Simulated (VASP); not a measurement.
# ZnAu in VASP: single point with PBEsol

Aim: the single point of ZnAu with PBEsol.

All numbers are computed with VASP 6.6.1; they aren't measurements. Logs are shortened: lines on timing, memory, paths and dates and some standing lists are left out, and cuts for length are marked.

**1. The cell of the first run**

The cell holds a slab with vacuum, 2 atoms: a = 2.776 Å, b = 2.776 Å, c = 13.267 Å, α = 90.00°, β = 90.00°, γ = 120.00°.

**2. Single point, PBEsol**

Contents of INCAR:

```
PREC = Accurate
ENCUT = 520
EDIFF = 1E-6
ISMEAR = 0
SIGMA = 0.1
LREAL = F
LASPH = T
NELM = 60
ALGO = Normal
ISIF = 2
LWAVE = F
LCHARG = F
LDIPOL = T
IDIPOL = 3
DIPOL = 0.5 0.5 0.500
GGA = PS
NBANDS = 18
```

Contents of KPOINTS:

```
regular mesh
0
Gamma
  9 9 1
```

Contents of POSCAR:

```
ZnAu
1.0
    2.7759600000      0.0000000000      0.0000000000
   -1.3879800000      2.4040500000      0.0000000000
    0.0000000000      0.0000000000     13.2665600000
Au Zn
1 1
Direct
    0.0000000000      0.0000000000      0.4145762000
    0.3333333300      0.6666666700      0.5854238000
```

Potentials or basis: VASP PAW PBE potentials, release 64 (Au, Zn).

Launch:

```
$ cat potpaw_PBE.64/Au/POTCAR potpaw_PBE.64/Zn/POTCAR > POTCAR
$ mpirun -np 1 vasp_std > vasp.out
```

OUTCAR:

```text
PREC = Accurate
   ENCUT = 520
   EDIFF = 1E-6
   ISMEAR = 0
   LREAL = F
   LASPH = T
   NELM = 60
   ISIF = 2
   GGA = PS

 ion  position               nearest neighbor table
   1  0.000  0.000  0.415-   2 2.78   2 2.78   2 2.78
   2  0.333  0.667  0.585-   1 2.78   1 2.78   1 2.78

  LATTYP: Found a hexagonal cell.
 ALAT       =     2.7759600000
 C/A-ratio  =     4.7790890359

  Lattice vectors:

 A1 = (   2.7759600000,   0.0000000000,   0.0000000000)
 A2 = (  -1.3879800000,   2.4040500000,   0.0000000000)
 A3 = (   0.0000000000,   0.0000000000,  13.2665600000)

Analysis of symmetry for initial positions (statically):
=====================================================================
 Subroutine PRICEL returns:
 Original cell was already a primitive cell.

 Routine SETGRP: Setting up the symmetry group for a
 hexagonal supercell.

 Subroutine GETGRP returns: Found  6 space group operations
 (whereof  6 operations were pure point group operations)
 out of a pool of 24 trial point group operations.

The static configuration has the point symmetry C_3v.

Analysis of symmetry for dynamics (positions and initial velocities):
=====================================================================
 Subroutine PRICEL returns:
 Original cell was already a primitive cell.

 Routine SETGRP: Setting up the symmetry group for a
 hexagonal supercell.

 Subroutine GETGRP returns: Found  6 space group operations
 (whereof  6 operations were pure point group operations)
 out of a pool of 24 trial point group operations.

The dynamic configuration has the point symmetry C_3v.

 Subroutine INISYM returns: Found  6 space group operations
 (whereof  6 operations are pure point group operations),
 and found     1 'primitive' translations

----------------------------------------------------------------------------------------

                                     Primitive cell

  volume of cell :      88.5350

  direct lattice vectors                    reciprocal lattice vectors
     2.775960000  0.000000000  0.000000000     0.360235738  0.207982363  0.000000000
    -1.387980000  2.404050000  0.000000000     0.000000000  0.415964726  0.000000000
     0.000000000  0.000000000 13.266560000     0.000000000  0.000000000  0.075377490

  length of vectors
     2.775960000  2.775958372 13.266560000     0.415964482  0.415964726  0.075377490

  position of ions in fractional coordinates (direct lattice)
     0.000000000  0.000000000  0.414576200
     0.333333330  0.666666670  0.585423800

  ion indices of the primitive-cell ions
   primitive index   ion index
                 1           1
                 2           2

----------------------------------------------------------------------------------------

 KPOINTS: regular mesh

Automatic generation of k-mesh.
 Grid dimensions read from file:
 generate k-points for:    9    9    1

 Generating k-lattice:

  Cartesian coordinates                     Fractional coordinates (reciprocal lattice)
     0.040026193  0.023109151  0.000000000     0.111111111  0.000000000  0.000000000
     0.000000000  0.046218303  0.000000000     0.000000000  0.111111111  0.000000000
     0.000000000  0.000000000  0.075377490     0.000000000  0.000000000  1.000000000

  Length of vectors
     0.046218276  0.046218303  0.075377490

  Shift w.r.t. Gamma in fractional coordinates (k-lattice)
     0.000000000  0.000000000  0.000000000

 Subroutine IBZKPT returns following result:
 ===========================================

 Found     12 irreducible k-points:

 Following reciprocal coordinates:
            Coordinates               Weight
  0.000000  0.000000  0.000000      1.000000
  0.111111 -0.000000  0.000000      6.000000
  0.222222 -0.000000  0.000000      6.000000
  0.333333 -0.000000  0.000000      6.000000
  0.444444 -0.000000  0.000000      6.000000
  0.111111  0.111111  0.000000      6.000000
  0.222222  0.111111  0.000000     12.000000
  0.333333  0.111111  0.000000     12.000000
  0.444444  0.111111  0.000000      6.000000
  0.222222  0.222222  0.000000      6.000000
  0.333333  0.222222  0.000000     12.000000
  0.333333  0.333333  0.000000      2.000000
   k-points           NKPTS =     12   k-points in BZ     NKDIM =     12   number of bands    NBANDS=     18
   number of dos      NEDOS =    301   number of ions     NIONS =      2
   total plane-waves  NPLWV =  57600
   dimension x,y,z NGX =    24 NGY =   24 NGZ =  100
   dimension x,y,z NGXF=    48 NGYF=   48 NGZF=  200
   ions per type =               1   1
   NGX,Y,Z   is equivalent  to a cutoff of  14.37, 14.37, 12.53 a.u.
   NGXF,Y,Z  is equivalent  to a cutoff of  28.75, 28.75, 25.06 a.u.
 SYSTEM =  unknown system
   PREC   = accura    normal or accurate (medium, high low for compatibility)
   ISTART =      0    job   : 0-new  1-cont  2-samecut
   ICHARG =      2    charge: 1-file 2-atom 10-const
   ISPIN  =      1    spin polarized calculation?
   LNONCOLLINEAR =      F non collinear calculations
   LSORBIT =      F    spin-orbit coupling
   LASPH  =      T    aspherical Exc in radial PAW
   ENCUT  =  520.0 eV  38.22 Ry    6.18 a.u.   5.16  5.16 24.67*2*pi/ulx,y,z
   NELM   =     60;   NELMIN=  2; NELMDL= -5     # of ELM steps
   EDIFF  = 0.1E-05   stopping-criterion for ELM
   LREAL  =      F    real-space projection
   EDIFFG = 0.1E-04   stopping-criterion for IOM
   NSW    =      0    number of steps for IOM
   IBRION =     -1    ionic relax: 0-MD 1-quasi-New 2-CG
   NFREE  =      0    steps in history (QN), initial steepest desc. (CG)
   ISIF   =      2    stress and relaxation
   ISYM   =      2    0-nonsym 1-usesym 2-fastsym
   POTIM  = 0.5000    time-step for ionic-motion
   TEBEG  =    0.0;   TEEND  =   0.0 temperature during run
   PSTRESS=    0.0 pullay stress
   NELECT =      23.0000    total number of electrons
   NUPDOWN=      -1.0000    fix difference up-down
   EMIN   =  10.00;   EMAX   =-10.00  energy-range for DOS
   EFERMI =   0.00;   METHOD = LEGACY
   ISMEAR =     0;   SIGMA  =   0.10  broadening in eV -4-tet -1-fermi 0-gaus
   EFERMI_NEDOS =   21; number of points for ismear=-14 and -15
   IALGO  =     38    algorithm
   IMIX   =      4    mixing-type and parameters
     AMIX     =   0.40;   BMIX     =  1.00
     AMIX_MAG =   1.60;   BMIX_MAG =  1.00
  volume/ion in A,a.u.               =      44.27       298.73
  Fermi-wavevector in a.u.,A,eV,Ry     =   1.044590  1.973988 14.846239  1.091168
  Thomas-Fermi vector in A             =   2.179349
   LORBIT       =      0    0 simple, 1 ext, 2 COOP (PROOUT), +10 PAW based schemes
   GGA     = PS    functional components
   LHFCALC =     F    Hartree Fock is set to
   AEXX    =    0.0000 exact exchange contribution
   IVDW    =     0    specifies the selected vdW correction
   LEPSILON=     F    determine dielectric tensor
   LRPA    =     F    only Hartree local field effects (RPA)
 non-spin polarized calculation
 Gauss-broadening in eV      SIGMA  =   0.10
  energy-cutoff  :      520.00
  volume of cell :       88.54
 maximum number of plane-waves:      2401
 NGX is ok and might be reduce to    24
   NGX = 11   NGY = 11   NGZ = 49

 dipolmoment           0.000000      0.000000      0.011850 electrons x Angstroem

 number of electron      23.0000007 magnetization

 dipolmoment           0.000000      0.000000     -0.016725 electrons x Angstroem

 Free energy of the ion-electron system (eV)
  ---------------------------------------------------
  ext. energy  EPLUGINS =         0.00000000
  ---------------------------------------------------
  free energy    TOTEN  =        -4.88897938 eV

  energy without entropy =       -4.87772081  energy(sigma->0) =       -4.88335009

 E-fermi :  -0.4369     XC(G=0):  -5.5853

 val. band max:       -0.6753245078   @ k =   0.4444   0.1111   0.0000
 cond. band min:      -0.3850278331   @ k =   0.2222   0.2222   0.0000
 fundamental gap:      0.2902966746
 Fermi energy:        -0.4368823844

 k-point     1 :       0.0000    0.0000    0.0000
  band No.  band energies     occupation
      1      -9.9284      2.00000
      2      -8.5130      2.00000
      3      -7.6973      2.00000
      4      -7.6973      2.00000
      5      -7.3683      2.00000
      6      -7.3683      2.00000
[... 10 lines left out ...]
     17       7.5157      0.00000
     18      12.2252      0.00000

 k-point     2 :       0.1111   -0.0000    0.0000
  band No.  band energies     occupation
      1      -9.5448      2.00000
      2      -8.3234      2.00000
      3      -7.7329      2.00000
      4      -7.6302      2.00000
      5      -7.4435      2.00000
      6      -7.3795      2.00000
[... 10 lines left out ...]
     17       7.7788      0.00000
     18      12.5791      0.00000

 k-point     3 :       0.2222   -0.0000    0.0000
  band No.  band energies     occupation
      1      -8.6382      2.00000
      2      -8.0614      2.00000
      3      -7.7495      2.00000
      4      -7.5235      2.00000
      5      -7.4603      2.00000
      6      -7.4054      2.00000
[... 10 lines left out ...]
     17       8.4592      0.00000
     18       8.8842      0.00000

 k-point     4 :       0.3333   -0.0000    0.0000
  band No.  band energies     occupation
      1      -8.2357      2.00000
      2      -8.0691      2.00000
      3      -7.8002      2.00000
      4      -7.4525      2.00000
      5      -7.2426      2.00000
      6      -7.2107      2.00000
[... 123 lines left out ...]
      4      -7.5602      2.00000
      5      -7.5052      2.00000
      6      -6.2171      2.00000
[... 10 lines left out ...]
     17       7.6301      0.00000
     18       8.8663      0.00000

 k-point    11 :       0.3333    0.2222    0.0000
  band No.  band energies     occupation
      1      -7.9793      2.00000
      2      -7.9501      2.00000
      3      -7.7084      2.00000
      4      -7.6262      2.00000
      5      -7.4434      2.00000
      6      -6.2833      2.00000
[... 10 lines left out ...]
     17       8.6930      0.00000
     18       9.2797      0.00000

 k-point    12 :       0.3333    0.3333    0.0000
  band No.  band energies     occupation
      1      -7.8840      2.00000
      2      -7.8708      2.00000
      3      -7.6643      2.00000
      4      -7.6328      2.00000
      5      -7.6328      2.00000
      6      -5.5944      2.00000
[... 10 lines left out ...]
     17       8.5739      0.00000
     18       9.1386      0.00000

------------------------ aborting loop because EDIFF is reached ----------------------------------------

 vacuum level on the upper side and lower side of the slab       (xc-potential included)        -0.572        -0.133

  FORCE on cell =-STRESS in cart. coord.  units (eV):
  Direction    XX          YY          ZZ          XY          YZ          ZX
  --------------------------------------------------------------------------------------
  -------------------------------------------------------------------------------------
  Total       -0.7503099     -0.7503088      0.2111650      0.0000000      0.0000000     -0.0000000
  in kB      -13.5780141    -13.5779929      3.8213562      0.0000000      0.0000000     -0.0000000
  external PRESSURE =      -7.7782169 kB  Pullay stress =       0.0000000 kB

 VOLUME and BASIS-vectors are now :
 -----------------------------------------------------------------------------
  energy-cutoff  :      520.00
  volume of cell :       88.54
      direct lattice vectors                 reciprocal lattice vectors
     2.775960000  0.000000000  0.000000000     0.360235738  0.207982363  0.000000000
    -1.387980000  2.404050000  0.000000000     0.000000000  0.415964726  0.000000000
     0.000000000  0.000000000 13.266560000     0.000000000  0.000000000  0.075377490

 POSITION                                       TOTAL-FORCE (eV/Angst)
 -----------------------------------------------------------------------------------
      0.00000      0.00000      5.50000         0.000000      0.000000     -0.097939
     -0.00000      1.60270      7.76656        -0.000000      0.000000      0.097939
 -----------------------------------------------------------------------------------
    total drift:                                0.000002      0.000004     -0.000325

  FREE ENERGIE OF THE ION-ELECTRON SYSTEM (eV)
  ---------------------------------------------------
  free  energy   TOTEN  =        -4.8889793776 eV

  energy  without entropy=       -4.8777208114  energy(sigma->0) =       -4.88335009

 vacuum level on the upper side and lower side of the slab         3.404         3.871
```

It took 44 s on 1 thread of Intel Xeon Platinum 8259CL at 2.50GHz (Skylake/Cascade Lake), shared host; peak memory 0.23 GiB.

What came out:

| Property | Result |
| --- | --- |
| Free energy | -4.8890 eV |
| Largest force | 0.098 eV/Å |
| Band gap on the k mesh | zero (an odd number of electrons rules out a gap without spin polarisation) |

Forces in eV/Å, atoms in the order of the input:
```
Au   0.000  0.000 -0.098
Zn   0.000  0.000  0.098
```

Caveat: the PAW data sets were made with another functional, which shifts forces and pressure a little; spin-orbit coupling is left out, which moves the levels of the heavy elements.
